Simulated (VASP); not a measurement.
Output of a VASP run:

### OSZICAR
```
       N       E                     dE             d eps       ncg     rms          rms(c)
DAV:   1     0.305753584092E+02    0.30575E+02   -0.48423E+03  3544   0.116E+03
DAV:   2    -0.133785321766E+02   -0.43954E+02   -0.42295E+02  3545   0.177E+02
DAV:   3    -0.145315381238E+02   -0.11530E+01   -0.11328E+01  4285   0.395E+01
DAV:   4    -0.145531063711E+02   -0.21568E-01   -0.21531E-01  4428   0.470E+00
DAV:   5    -0.145535956071E+02   -0.48924E-03   -0.48920E-03  4341   0.632E-01    0.139E+01
DAV:   6    -0.165274586704E+02   -0.19739E+01   -0.73957E+01  4053   0.135E+02    0.180E+01
DAV:   7    -0.126413822404E+02    0.38861E+01   -0.36576E+01  3978   0.837E+01    0.250E+00
DAV:   8    -0.126118132194E+02    0.29569E-01   -0.22580E-01  3886   0.570E+00    0.146E+00
DAV:   9    -0.125964127416E+02    0.15400E-01   -0.53093E-02  4314   0.352E+00    0.362E-01
DAV:  10    -0.125959415952E+02    0.47115E-03   -0.12024E-03  4820   0.488E-01    0.162E-01
DAV:  11    -0.125959160969E+02    0.25498E-04   -0.44856E-05  3914   0.643E-02    0.168E-02
DAV:  12    -0.125959154554E+02    0.64151E-06   -0.33032E-06  4435   0.180E-02    0.616E-03
DAV:  13    -0.125959152553E+02    0.20015E-06   -0.31740E-07  2407   0.665E-03    0.152E-03
DAV:  14    -0.125959152330E+02    0.22247E-07   -0.61495E-08  1894   0.236E-03
   1 F= -.12595915E+02 E0= -.12595849E+02  d E =-.199594E-03
```

OUTCAR:
```
------------------------ aborting loop because EDIFF is reached ----------------------------------------
  FORCE on cell =-STRESS in cart. coord.  units (eV):
  Direction    XX          YY          ZZ          XY          YZ          ZX
  --------------------------------------------------------------------------------------
  Total        0.1093039      0.1093039      0.0425965      0.0000000      0.0000000      0.0000000
  in kB        7.4292640      7.4292640      2.8952348      0.0000000      0.0000000      0.0000000
  external PRESSURE =       5.9179209 kB  Pullay stress =       0.0000000 kB
  volume of cell :       23.57
      direct lattice vectors                 reciprocal lattice vectors
     2.867258238  0.000000000  0.000000000     0.348765237  0.000000000  0.000000000
     0.000000000  2.867258238  0.000000000     0.000000000  0.348765237  0.000000000
     0.000000000  0.000000000  2.867258238     0.000000000  0.000000000  0.348765237
 POSITION                                       TOTAL-FORCE (eV/Angst)
 -----------------------------------------------------------------------------------
      1.43363      1.43363      1.43363        -0.000000      0.000000      0.613936
      0.00000      0.00000      0.07500         0.000000     -0.000000     -0.613936
 -----------------------------------------------------------------------------------
    total drift:                               -0.000000      0.000000     -0.000144
  FREE ENERGIE OF THE ION-ELECTRON SYSTEM (eV)
  ---------------------------------------------------
  free  energy   TOTEN  =       -12.5959152330 eV

  energy  without entropy=      -12.5957156393  energy(sigma->0) =      -12.59584870
```
(Selected blocks of OUTCAR.)

### POSCAR
```
FeAl
1
    2.8672582382     0.0000000000     0.0000000000
    0.0000000000     2.8672582382     0.0000000000
    0.0000000000     0.0000000000     2.8672582382
Al Fe
1 1
Direct
  0.5000000000   0.5000000000   0.5000000000
  0.0000000000   0.0000000000   0.0261573928
```

Question: Reconstruct the remaining input files.

Answer: This is not unique; one that fits is the input of the run itself, PBE GGA, plane waves, VASP's PBE PAW potentials (set 64).

INCAR:
```
# general
SYSTEM  = FeAl
PREC    = Accurate
ENCUT   = 480
LREAL   = .False.
LASPH   = .True.

# electronic loop
EDIFF   = 1E-7
NELM    = 100
ALGO    = Normal
LMAXMIX = 4

# smearing
ISMEAR  = 1
SIGMA   = 0.1

# functional
GGA     = PE

# ions
ISIF    = 2

# output
LWAVE   = .False.
LCHARG  = .False.
```

KPOINTS:
```
Automatic mesh
0
Gamma
12 12 12
0 0 0
```

POTCAR, in this order: Al Fe (PBE.64 set). Program: vasp_std.

The compound is FeAl in the CsCl type structure. This cell was strained or had an atom moved on purpose. The run is not spin-polarised, so no magnetic state was tried. The electron count is odd and the run is not spin-polarised, which forces a metal.
